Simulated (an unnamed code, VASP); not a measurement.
Two plane-wave programs on PPt

```
P Pt
1.0
     0.00000    2.50850    2.50850
     2.50850    0.00000    2.50850
     2.50850    2.50850    0.00000
P Pt
1 1
Direct
  0.00000 0.00000 0.00000
  0.50000 0.50000 0.50000
```

The cell was built by a generator and needn't be a form met in nature.

Alike in both runs: functional PBE; k mesh 6 × 6 × 6; no spin polarisation.

The unnamed code relaxed the structure, and its values are those at the end. VASP's run is a single point on that final structure, the one shown.

```csv
,VASP,unnamed code
version,VASP 6.6.1,unnamed code
potentials or method,"VASP PAW PBE potentials, release 64 (P, Pt)",PAW plane waves
plane-wave cutoff (eV),520,420
occupations,"methfessel-paxton of order 1, width 0.1791 eV","cold, width 0.1791 eV"
valence electrons in the cell,15,23
```

|  | VASP | unnamed code | unnamed code less VASP |
| --- | --- | --- | --- |
| gap on the k mesh at the Fermi level (eV) | none | none | - |
| pressure (GPa) | -0.2 | 0.0 | +0.18 |

A gap of «none» marks a metal or a gap that the smearing closes. The two sets of potentials don't hold the same shells in valence.

Caveats: the k mesh is coarse (spacing up to 0.36 Å⁻¹), so the values aren't converged. The runs have no spin-orbit coupling, so splittings on Pt are missing.
